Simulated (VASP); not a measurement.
Output of a VASP run:

OUTCAR:
```
 ion  position               nearest neighbor table
   1  0.000  0.000  0.000-   2 2.63   2 2.63   2 2.63   2 2.63
   2  0.250  0.250  0.250-   1 2.63   1 2.63   1 2.63   1 2.63
  LATTYP: Found a face centered cubic cell.
 ALAT       =     6.0800000000
 Subroutine PRICEL returns:
 Original cell was already a primitive cell.
 Subroutine GETGRP returns: Found 24 space group operations
The static configuration has the point symmetry T_d .
The dynamic configuration has the point symmetry T_d .
 Subroutine INISYM returns: Found 24 space group operations
 Subroutine IBZKPT returns following result:
 Found     35 irreducible k-points:

 Following reciprocal coordinates:
            Coordinates               Weight
  0.000000  0.000000  0.000000      1.000000
  0.111111  0.000000  0.000000      8.000000
  0.222222  0.000000  0.000000      8.000000
  0.333333  0.000000  0.000000      8.000000
  0.444444  0.000000  0.000000      8.000000
  0.111111  0.111111  0.000000      6.000000
  0.222222  0.111111  0.000000     24.000000
  0.333333  0.111111  0.000000     24.000000
  0.444444  0.111111  0.000000     24.000000
 -0.444444  0.111111  0.000000     24.000000
 -0.333333  0.111111  0.000000     24.000000
 -0.222222  0.111111  0.000000     24.000000
 -0.111111  0.111111  0.000000     12.000000
  0.222222  0.222222  0.000000      6.000000
  0.333333  0.222222  0.000000     24.000000
  0.444444  0.222222  0.000000     24.000000
 -0.444444  0.222222  0.000000     24.000000
 -0.333333  0.222222  0.000000     24.000000
 -0.222222  0.222222  0.000000     12.000000
  0.333333  0.333333  0.000000      6.000000
  0.444444  0.333333  0.000000     24.000000
 -0.444444  0.333333  0.000000     24.000000
 -0.333333  0.333333  0.000000     12.000000
  0.444444  0.444444  0.000000      6.000000
 -0.444444  0.444444  0.000000     12.000000
  0.333333  0.222222  0.111111     24.000000
  0.444444  0.222222  0.111111     48.000000
 -0.444444  0.222222  0.111111     48.000000
  0.444444  0.333333  0.111111     24.000000
 -0.444444  0.333333  0.111111     48.000000
 -0.333333  0.333333  0.111111     48.000000
 -0.222222  0.333333  0.111111     24.000000
 -0.444444  0.444444  0.111111     24.000000
 -0.333333  0.444444  0.111111     24.000000
 -0.333333  0.444444  0.222222     24.000000
   k-points           NKPTS =     35   k-points in BZ     NKDIM =     35   number of bands    NBANDS=     13
   number of dos      NEDOS =    301   number of ions     NIONS =      2
   total plane-waves  NPLWV =  21952
   dimension x,y,z NGX =    28 NGY =   28 NGZ =   28
   dimension x,y,z NGXF=    56 NGYF=   56 NGZF=   56
   ions per type =               1   1
   PREC   = accura    normal or accurate (medium, high low for compatibility)
   ISTART =      0    job   : 0-new  1-cont  2-samecut
   ICHARG =      2    charge: 1-file 2-atom 10-const
   ISPIN  =      1    spin polarized calculation?
   LNONCOLLINEAR =      F non collinear calculations
   LSORBIT =      F    spin-orbit coupling
   INIWAV =      1    electr: 0-lowe 1-rand  2-diag
   ENCUT  =  400.0 eV  29.40 Ry    5.42 a.u.   7.01  7.01  7.01*2*pi/ulx,y,z
   NELM   =    100;   NELMIN=  2; NELMDL= -5     # of ELM steps
   EDIFF  = 0.1E-07   stopping-criterion for ELM
   LREAL  =      F    real-space projection
   NLSPLINE    = F    spline interpolate recip. space projectors
   LMAXMIX     =    6 max onsite mixed and CHGCAR
   VOSKOWN=      0    Vosko Wilk Nusair interpolation
   EDIFFG = -.1E-02   stopping-criterion for IOM
   NSW    =     30    number of steps for IOM
   NBLOCK =      1;   KBLOCK =     30    inner block; outer block
   IBRION =      1    ionic relax: 0-MD 1-quasi-New 2-CG
   NFREE  =      0    steps in history (QN), initial steepest desc. (CG)
   ISIF   =      2    stress and relaxation
   ISYM   =      2    0-nonsym 1-usesym 2-fastsym
   TEIN   =    0.0    initial temperature
   TEBEG  =    0.0;   TEEND  =   0.0 temperature during run
...
```

OSZICAR:
```
       N       E                     dE             d eps       ncg     rms          rms(c)
DAV:   1     0.943560917438E+02    0.94356E+02   -0.74718E+03   942   0.993E+02
DAV:   2    -0.212049356098E+01   -0.96477E+02   -0.91513E+02  1035   0.258E+02
DAV:   3    -0.578560559056E+01   -0.36651E+01   -0.36534E+01  1090   0.518E+01
DAV:   4    -0.580287922645E+01   -0.17274E-01   -0.17272E-01   995   0.361E+00
DAV:   5    -0.580297901909E+01   -0.99793E-04   -0.99791E-04  1095   0.253E-01    0.844E+00
DAV:   6    -0.551318343174E+01    0.28980E+00   -0.59838E-01  1220   0.123E+01    0.639E+00
DAV:   7    -0.549705760363E+01    0.16126E-01   -0.12993E-01   970   0.305E+00    0.267E+00
DAV:   8    -0.549365246761E+01    0.34051E-02   -0.18294E-02   940   0.198E+00    0.216E-01
DAV:   9    -0.549331738260E+01    0.33509E-03   -0.19284E-03  1040   0.715E-01    0.623E-02
DAV:  10    -0.549330160198E+01    0.15781E-04   -0.12639E-04   970   0.125E-01    0.309E-02
DAV:  11    -0.549330428481E+01   -0.26828E-05   -0.55535E-05  1005   0.104E-01    0.257E-02
DAV:  12    -0.549330049414E+01    0.37907E-05   -0.12906E-05  1008   0.558E-02    0.573E-03
DAV:  13    -0.549330055478E+01   -0.60632E-07   -0.69587E-07   955   0.620E-03    0.531E-03
DAV:  14    -0.549330056178E+01   -0.70063E-08   -0.28998E-09   665   0.489E-04
   1 F= -.54933006E+01 E0= -.54933889E+01  d E =-.549330E+01
```

File OUTCAR:
```
------------------------ aborting loop because EDIFF is reached ----------------------------------------
  FORCE on cell =-STRESS in cart. coord.  units (eV):
  Direction    XX          YY          ZZ          XY          YZ          ZX
  --------------------------------------------------------------------------------------
  Total       -0.0040765     -0.0040765     -0.0040765      0.0000000      0.0000000      0.0000000
  in kB       -0.1162369     -0.1162369     -0.1162369      0.0000000      0.0000000      0.0000000
  external PRESSURE =      -0.1162369 kB  Pullay stress =       0.0000000 kB
  volume of cell :       56.19
      direct lattice vectors                 reciprocal lattice vectors
     0.000000000  3.040000000  3.040000000    -0.164473684  0.164473684  0.164473684
     3.040000000  0.000000000  3.040000000     0.164473684 -0.164473684  0.164473684
     3.040000000  3.040000000  0.000000000     0.164473684  0.164473684 -0.164473684
  FREE ENERGIE OF THE ION-ELECTRON SYSTEM (eV)
  ---------------------------------------------------
  free  energy   TOTEN  =        -5.4933005618 eV

  energy  without entropy=       -5.4935656433  energy(sigma->0) =       -5.49338892

 reached required accuracy - stopping structural energy minimisation
```
(Selected blocks of OUTCAR.)

### POSCAR
```
HgSe
1
    0.0000000000     3.0400000000     3.0400000000
    3.0400000000     0.0000000000     3.0400000000
    3.0400000000     3.0400000000     0.0000000000
Hg Se
1 1
Direct
  0.0000000000   0.0000000000   0.0000000000
  0.2500000000   0.2500000000   0.2500000000
```

Task: Write an INCAR and KPOINTS that could have produced this output.

Result: This is not unique; one that fits is the input of the run itself, LDA (Ceperley-Alder, Perdew-Zunger), plane waves, VASP's LDA PAW potentials (set 64).

### INCAR
```
! general
SYSTEM   =  HgSe
PREC     =  Accurate
ENCUT    =  400
LREAL    =  .FALSE.
LASPH    =  .TRUE.

! electronic loop
EDIFF    =  1E-8
NELM     =  100
ALGO     =  Normal
LMAXMIX  =  6

! smearing
ISMEAR   =  1
SIGMA    =  0.1

! ions
IBRION   =  1
NSW      =  30
ISIF     =  2
EDIFFG   =  -0.001

! output
LWAVE    =  .FALSE.
LCHARG   =  .FALSE.
```

KPOINTS:
```
K-points
0
gamma
  9 9 9
0 0 0
```

POTCAR, in this order: Hg Se (LDA.64 set). Program: vasp_std.

The compound is HgSe in the zinc blende structure. The cell was not relaxed at this level. The start is the result of an earlier pass.
